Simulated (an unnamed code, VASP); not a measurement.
# ZnInGaO4 (amorphous InGaZnO4 at 6.31 g/cm^3) in two plane-wave programs, part 2 of 3

One calculation is typed for both programs; each brings its own data sets. How far apart do they land? Of the first pair: The cell is taken from a series of runs on this material, whose earlier steps may have relaxed, scaled, displaced or heated it; both programs get it as it stands.

VASP 6.6.1 and the unnamed code.

So far. Step 3 (VASP: single point, PBE, pair 1): The run ends at a pressure of 5.94 GPa, with forces up to 0.094 eV/Å.

## 4. Side by side

Known differences besides the potentials themselves: the cutoff is 420 eV in the unnamed code and 600 eV in VASP (PREC = Accurate, projectors in real space). Total energies have different zeros and are not compared.

Compared:

| quantity | unnamed code | VASP | difference |
| --- | --- | --- | --- |
| pressure (GPa) | 5.47 | 5.94 | -0.47 |
| gap on the k mesh (eV) | 0.488 | 0.462 | +0.026 |

Forces on 7 of the 84 atoms, those with the largest forces and the largest differences (eV/Å; atoms numbered as in POSCAR):

| atom | unnamed code x, y, z | VASP x, y, z |
| --- | --- | --- |
| In3 | -0.006, 0.005, -0.014 | -0.029, 0.041, -0.051 |
| Zn29 | -0.019, -0.011, 0.011 | -0.039, -0.017, 0.066 |
| O46 | 0.000, 0.007, -0.002 | 0.047, 0.060, 0.014 |
| O49 | -0.002, 0.007, -0.006 | -0.021, -0.067, -0.013 |
| O54 | -0.002, 0.001, 0.010 | -0.044, 0.063, 0.054 |
| O70 | -0.006, -0.016, 0.014 | 0.025, -0.081, 0.027 |
| O79 | -0.015, -0.011, -0.001 | -0.082, -0.017, -0.012 |

The forces differ by 24 meV/Å r.m.s., which is 91.3 % of the r.m.s. force of 0.026 eV/Å (both taken over all components). A gap on the mesh is an upper bound, since the band edges may lie between its points. VASP's last cycles still show a density residual of 2e-03, so its state may not be settled.

## 5. The unnamed code: relaxation, PBE

The two programs are compared at the cell with which this relaxation starts, whose forces are those of its first step.

The structure compared here is the start of the unnamed-code relaxation; VASP solves that cell, so the two are compared at the walk's first step.

The input, input.yaml:

```yaml
crystal:
  lattice:
    - [9.96942, 0.0, 0.0]
    - [0.0, 9.96942, 0.0]
    - [0.0, 0.0, 9.96942]
  atoms:
    - { symbol: In, position: [0.03678, 0.42108, 0.75334] }
    - { symbol: In, position: [0.77268, 0.89468, 0.7083] }
    - { symbol: In, position: [0.83607, 0.97139, 0.37099] }
    - { symbol: In, position: [0.21346, 0.94478, 0.5151] }
    - { symbol: In, position: [0.45255, 0.13109, 0.35511] }
    - { symbol: In, position: [0.03735, 0.21941, 0.09354] }
    - { symbol: In, position: [0.7653, 0.62951, 0.33964] }
    - { symbol: In, position: [0.51362, 0.52519, 0.11763] }
    - { symbol: In, position: [0.64489, 0.17548, 0.58765] }
    - { symbol: In, position: [0.25334, 0.63445, 0.39084] }
    - { symbol: In, position: [0.7341, 0.28671, 0.23888] }
    - { symbol: In, position: [0.46977, 0.39872, 0.76942] }
    - { symbol: Ga, position: [0.93838, 0.67981, 0.83532] }
    - { symbol: Ga, position: [0.75738, 0.8092, 0.05361] }
    - { symbol: Ga, position: [0.58217, 0.03822, 0.04438] }
    - { symbol: Ga, position: [0.9775, 0.1739, 0.61463] }
    - { symbol: Ga, position: [0.2625, 0.64531, 0.70335] }
    - { symbol: Ga, position: [0.77299, 0.43561, 0.9797] }
    - { symbol: Ga, position: [0.27152, 0.37867, 0.22508] }
    - { symbol: Ga, position: [0.77505, 0.46174, 0.61577] }
    - { symbol: Ga, position: [0.45825, 0.98996, 0.73936] }
    - { symbol: Ga, position: [0.5859, 0.66573, 0.81579] }
    - { symbol: Ga, position: [0.07264, 0.87316, 0.96212] }
    - { symbol: Ga, position: [0.38844, 0.22821, 0.9958] }
    - { symbol: Zn, position: [0.26683, 0.30754, 0.55607] }
    - { symbol: Zn, position: [0.51358, 0.46179, 0.4455] }
    - { symbol: Zn, position: [0.79511, 0.16659, 0.8693] }
    - { symbol: Zn, position: [0.02218, 0.61005, 0.15267] }
    - { symbol: Zn, position: [0.19039, 0.09749, 0.80221] }
    - { symbol: Zn, position: [0.54216, 0.72403, 0.5396] }
    - { symbol: Zn, position: [0.00369, 0.3912, 0.37688] }
    - { symbol: Zn, position: [0.51125, 0.8105, 0.25748] }
    - { symbol: Zn, position: [0.25084, 0.95177, 0.21663] }
    - { symbol: Zn, position: [0.37957, 0.8026, 0.97865] }
    - { symbol: Zn, position: [0.97283, 0.73108, 0.51237] }
    - { symbol: Zn, position: [0.22432, 0.54292, 0.98659] }
    - { symbol: O, position: [0.44693, 0.97792, 0.93108] }
    - { symbol: O, position: [0.72879, 0.4909, 0.16115] }
    - { symbol: O, position: [0.15921, 0.147, 0.6035] }
    - { symbol: O, position: [0.9257, 0.50492, 0.91384] }
    - { symbol: O, position: [0.67489, 0.13197, 0.36668] }
    - { symbol: O, position: [0.98349, 0.21773, 0.80157] }
    - { symbol: O, position: [0.84014, 0.06244, 0.57228] }
    - { symbol: O, position: [0.31353, 0.56945, 0.19066] }
    - { symbol: O, position: [0.23856, 0.44253, 0.71081] }
    - { symbol: O, position: [0.56744, 0.2233, 0.05223] }
    - { symbol: O, position: [0.94536, 0.75255, 0.04645] }
    - { symbol: O, position: [0.61789, 0.56113, 0.66009] }
    - { symbol: O, position: [0.27704, 0.92754, 0.72112] }
    - { symbol: O, position: [0.97688, 0.5914, 0.34371] }
    - { symbol: O, position: [0.75841, 0.99275, 0.02325] }
    - { symbol: O, position: [0.38492, 0.59885, 0.55363] }
    - { symbol: O, position: [0.46267, 0.3488, 0.27949] }
    - { symbol: O, position: [0.24842, 0.08945, 0.35534] }
    - { symbol: O, position: [0.10161, 0.43099, 0.11853] }
    - { symbol: O, position: [0.65776, 0.06345, 0.77415] }
    - { symbol: O, position: [0.39715, 0.65607, 0.84083] }
    - { symbol: O, position: [0.56334, 0.82587, 0.70337] }
    - { symbol: O, position: [0.37505, 0.41851, 0.97736] }
    - { symbol: O, position: [0.20214, 0.41183, 0.39855] }
    - { symbol: O, position: [0.48203, 0.99149, 0.19783] }
    - { symbol: O, position: [0.9507, 0.35118, 0.56323] }
    - { symbol: O, position: [0.13462, 0.65651, 0.85426] }
    - { symbol: O, position: [0.91419, 0.58894, 0.66269] }
    - { symbol: O, position: [0.09521, 0.0555, 0.97502] }
    - { symbol: O, position: [0.75155, 0.73651, 0.87183] }
    - { symbol: O, position: [0.25678, 0.21526, 0.12629] }
    - { symbol: O, position: [0.48593, 0.03651, 0.5509] }
    - { symbol: O, position: [0.8318, 0.26695, 0.03457] }
    - { symbol: O, position: [0.46816, 0.31408, 0.56908] }
    - { symbol: O, position: [0.15783, 0.72285, 0.56592] }
    - { symbol: O, position: [0.97316, 0.86544, 0.79072] }
    - { symbol: O, position: [0.7234, 0.43257, 0.43268] }
    - { symbol: O, position: [0.33176, 0.82709, 0.36403] }
    - { symbol: O, position: [0.55523, 0.64384, 0.35234] }
    - { symbol: O, position: [0.0291, 0.90108, 0.4036] }
    - { symbol: O, position: [0.21283, 0.8221, 0.07791] }
    - { symbol: O, position: [0.71578, 0.3209, 0.72804] }
    - { symbol: O, position: [0.778, 0.79303, 0.50988] }
    - { symbol: O, position: [0.61097, 0.49386, 0.91735] }
    - { symbol: O, position: [0.5574, 0.73429, 0.06767] }
    - { symbol: O, position: [0.37216, 0.19855, 0.81171] }
    - { symbol: O, position: [0.93932, 0.22513, 0.2845] }
    - { symbol: O, position: [0.7504, 0.82088, 0.24231] }
kpoints:
  mp_grid: { grid: [1, 1, 1] }
hamiltonian:
  xc: pbe
scf:
  occupations: { method: fermi_dirac, width: 0.025 }
output:
  forces: true
relax:
  f_tol: 0.04
  max_steps: 250
```

On the command line:

```bash
$ dft run input.yaml --threads 4 --pin off --max-ram 8192MiB --backend cpu --events-out ev --progress --plain --runs-dir out
```

Numbers of over 12 decimals in the logs are rounded to 6 here.

What it wrote:

```text
[...]
Crystal: 84 atoms, lattice volume = 990.854 Å³
Basis set: ecut = 420 eV, 19381 PW (Γ), exchange–correlation on 144×144×144 points (8 copies of the dense FFT grid, shifted against one another)
Bands: 456, of which v1, the nominal top of the filled ones, is band 372 counted from 1 (371 counted from 0)
Symmetry: 1 space group operations
[...]
k-points: 1
[...]
SCF iter   1: F=—  HF=-179634.046561 eV  |F-HF|=—  |Δ(HF+E_count)|=         —  Δρ=3.13e-3  dr2=1.23e-1  ethr=1.77e-3  ⟨swp⟩=6.0  Hψ=1678  notcnv=0
[...]
- { symbol: O, position: [0.743496, 0.501305, 0.168295] }
    - { symbol: O, position: [0.153317, 0.150634, 0.579065] }
    - { symbol: O, position: [0.902074, 0.491170, 0.918907] }
    - { symbol: O, position: [0.684824, 0.138712, 0.360291] }
    - { symbol: O, position: [1.020122, 0.201660, 0.809365] }
    - { symbol: O, position: [0.842495, 0.071134, 0.572721] }
    - { symbol: O, position: [0.312948, 0.577986, 0.187977] }
[...]
- { symbol: O, position: [0.552729, 0.731792, 0.070617] }
    - { symbol: O, position: [0.368394, 0.204145, 0.807039] }
    - { symbol: O, position: [0.946901, 0.241713, 0.304372] }
    - { symbol: O, position: [0.737396, 0.822056, 0.251949] }
```

The job ended after 6.9 min (4 threads of Arm Neoverse V2, shared host; peak memory 1.6 GiB).

## 6. VASP: single point, PBE, start cell, pair 2

The same cell, functional, mesh and smearing now go to VASP, with its own data sets.

The input, INCAR:

```
SYSTEM = ZnInGaO4
PREC = Accurate
ENCUT = 520
EDIFF = 1E-06
NELM = 120
ISMEAR = -1
SIGMA = 0.025
LREAL = Auto
ALGO = Normal
GGA = PE
NBANDS = 432
LORBIT = 11
LWAVE = .FALSE.
LCHARG = .FALSE.
ISIF = 2
LASPH = .TRUE.
GGA_COMPAT = .FALSE.
EFERMI = MIDGAP
NCORE = 2
```

The input, POSCAR:

```
ZnInGaO4
1.0
    9.9694200000      0.0000000000      0.0000000000
    0.0000000000      9.9694200000      0.0000000000
    0.0000000000      0.0000000000      9.9694200000
In Ga Zn O
12 12 12 48
Direct
    0.0367824808      0.4210776555      0.7533437251
    0.7726828642      0.8946759190      0.7082959691
    0.8360666919      0.9713905122      0.3709945012
    0.2134627691      0.9447791346      0.5150951610
    0.4525539099      0.1310908759      0.3551059139
    0.0373542292      0.2194109587      0.0935360332
    0.7653002883      0.6295050264      0.3396386149
    0.5136206520      0.5251860188      0.1176297117
    0.6448920800      0.1754766075      0.5876470246
    0.2533447282      0.6344501486      0.3908351740
    0.7341048928      0.2867067492      0.2388804966
    0.4697665461      0.3987192836      0.7694228952
    0.9383795647      0.6798088555      0.8353244221
    0.7573760560      0.8092045475      0.0536139515
    0.5821702767      0.0382168672      0.0443757009
    0.9774991925      0.1739017917      0.6146295371
    0.2625027334      0.6453133683      0.7033508469
    0.7729938151      0.4356121018      0.9796959101
    0.2715203091      0.3786679666      0.2250782894
    0.7750501032      0.4617420071      0.6157730339
    0.4582513326      0.9899572894      0.7393609658
    0.5859016874      0.6657257895      0.8157947002
    0.0726421397      0.8731601237      0.9621221696
    0.3884378429      0.2282078596      0.9957951415
    0.2668259538      0.3075404587      0.5560704635
    0.5135805293      0.4617921604      0.4455023462
    0.7951114508      0.1665894305      0.8692983142
    0.0221778198      0.6100455192      0.1526668552
    0.1903922194      0.0974881187      0.8022131679
    0.5421579189      0.7240340963      0.5396000971
    0.0036912880      0.3911962782      0.3768825067
    0.5112534129      0.8104985044      0.2574773658
    0.2508370597      0.9517705142      0.2166324621
    0.3795707273      0.8026043641      0.9786527200
    0.9728349292      0.7310756293      0.5123668177
    0.2243159582      0.5429202501      0.9865869830
    0.4469267019      0.9779204808      0.9310772342
    0.7287886356      0.4909011758      0.1611528053
    0.1592068546      0.1469995245      0.6034954892
    0.9257007930      0.5049240578      0.9138445366
    0.6748938253      0.1319735752      0.3666813115
    0.9834875048      0.2177258055      0.8015712047
    0.8401391455      0.0624409444      0.5722800323
    0.3135287710      0.5694513823      0.1906630476
    0.2385595150      0.4425332667      0.7108136682
    0.5674352169      0.2233028601      0.0522297185
    0.9453609137      0.7525513019      0.0464520504
    0.6178895061      0.5611259231      0.6600885508
    0.2770371797      0.9275364063      0.7211151702
    0.9768772908      0.5913984966      0.3437110684
    0.7584092154      0.9927458167      0.0232511019
    0.3849170764      0.5988512872      0.5536330097
    0.4626748597      0.3487966201      0.2794946948
    0.2484196673      0.0894535490      0.3553366194
    0.1016107256      0.4309879612      0.1185324723
    0.6577614345      0.0634540425      0.7741473426
    0.3971544985      0.6560662506      0.8408312620
    0.5633427020      0.8258654967      0.7033709082
    0.3750468934      0.4185098030      0.9773587631
    0.2021381384      0.4118293742      0.3985487621
    0.4820340602      0.9914919825      0.1978249487
    0.9506972321      0.3511839204      0.5632323646
    0.1346216731      0.6565076002      0.8542623342
    0.9141855795      0.5889409815      0.6626864953
    0.0952111557      0.0554997181      0.9750216161
    0.7515482345      0.7365122545      0.8718260440
    0.2567752186      0.2152582598      0.1262861831
    0.4859259616      0.0365116526      0.5509046665
    0.8318036556      0.2669463219      0.0345657019
    0.4681616383      0.3140804580      0.5690802474
    0.1578326523      0.7228504768      0.5659205851
    0.9731559108      0.8654365048      0.7907180157
    0.7234021638      0.4325728076      0.4326831451
    0.3317645360      0.8270892389      0.3640332136
    0.5552278869      0.6438388592      0.3523374479
    0.0290989847      0.9010754888      0.4036042217
    0.2128308367      0.8221039940      0.0779082434
    0.7157788517      0.3209013162      0.7280363351
    0.7779991213      0.7930250707      0.5098792106
    0.6109683412      0.4938602246      0.9173452417
    0.5574045431      0.7342854449      0.0676669255
    0.3721580593      0.1985471572      0.8117122160
    0.9393224480      0.2251284428      0.2845000010
    0.7504047377      0.8208802518      0.2423109870
```

The input, KPOINTS:

```
Automatic mesh
0
Gamma
1 1 1
0 0 0
```

Potentials, in the order of the species: In_d, Ga_d, Zn and O (PBE family, release 64).

On the command line:

```bash
$ mpirun -np 8 vasp_gam
```

What it wrote:

```text
[... set-up lines as in an earlier step ...]
 entering main loop
       N       E                     dE             d eps       ncg     rms          rms(c)
DAV:   1     0.190163233932E+05    0.19016E+05   -0.29633E+05   864   0.319E+03
DAV:   2     0.484378136412E+04   -0.14173E+05   -0.13493E+05   864   0.965E+02
DAV:   3     0.375793692563E+03   -0.44680E+04   -0.42374E+04  1000   0.400E+02
DAV:   4    -0.435062226519E+03   -0.81086E+03   -0.78162E+03  1040   0.174E+02
[...]
DAV:  20    -0.434593097840E+03    0.11943E-05   -0.55639E-05  1456   0.511E-02    0.179E-02
DAV:  21    -0.434593097966E+03   -0.12598E-06   -0.13964E-05  1048   0.260E-02    0.117E-02
DAV:  22    -0.434593097968E+03   -0.16298E-08   -0.33335E-06   760   0.199E-02
   1 F= -.43459310E+03 E0= -.43459285E+03  d E =-.501043E-03
```

Parts of OUTCAR (step 6):

```text
  FREE ENERGIE OF THE ION-ELECTRON SYSTEM (eV)
  ---------------------------------------------------
  free  energy   TOTEN  =      -434.5930979676 eV

  energy  without entropy=     -434.5925969245  energy(sigma->0) =     -434.59284745

[... 1 part as in an earlier step ...]
```

The run ends at a pressure of 5.51 GPa, with forces up to 0.31 eV/Å.

## 7. Side by side

What differs besides the data sets and the points named for the pairs above, as far as they apply: the cutoff is 420 eV in the unnamed code and 520 eV in VASP (PREC = Accurate, projectors in real space). Total energies have different zeros and are not compared.

Forces on 10 of the 84 atoms, those with the largest forces and the largest differences (eV/Å; atoms numbered as in POSCAR):

| atom | unnamed code x, y, z | VASP x, y, z |
| --- | --- | --- |
| In10 | 0.199, 0.095, 0.295 | 0.162, 0.069, 0.258 |
| Ga13 | -0.193, -0.145, -0.068 | -0.196, -0.153, -0.068 |
| Ga14 | -0.232, 0.049, -0.053 | -0.245, 0.038, -0.051 |
| Ga17 | 0.172, -0.196, -0.182 | 0.181, -0.167, -0.189 |
| Zn35 | 0.042, 0.157, 0.192 | 0.009, 0.143, 0.192 |
| O40 | 0.203, 0.095, 0.108 | 0.199, 0.074, 0.135 |
| O46 | 0.066, -0.009, 0.095 | 0.111, 0.043, 0.125 |
| O54 | 0.110, -0.103, -0.043 | 0.055, -0.021, -0.010 |
| O63 | -0.004, -0.133, 0.206 | -0.026, -0.093, 0.198 |
| O77 | -0.007, 0.071, -0.074 | -0.049, 0.015, -0.074 |

The forces differ by 24 meV/Å r.m.s., which is 28.9 % of the r.m.s. force of 0.085 eV/Å (both taken over all components).

## 8. The unnamed code: relaxation, PBE

This run makes the geometry at which the two programs are then compared.

The structure compared here is the end of the unnamed-code relaxation.

This is the run of step 5 again, met here at its other cell.

[end of part 2 of 3]

[Lines on the potential files, build, host, timing and source positions are cut from VASP's logs without a mark.]

[Logs are printed without paths, hosts, clocks, repeated set-up lines and the standing remarks that a program may print on its own settings, such as how far it seeks lower states.]

[Hosts, paths, dates, database ids (printed as entryN), source tags and the programs' standing remarks are cut or masked in the printed files.]

[VASP runs that did not converge can be left out without a line of their own.]
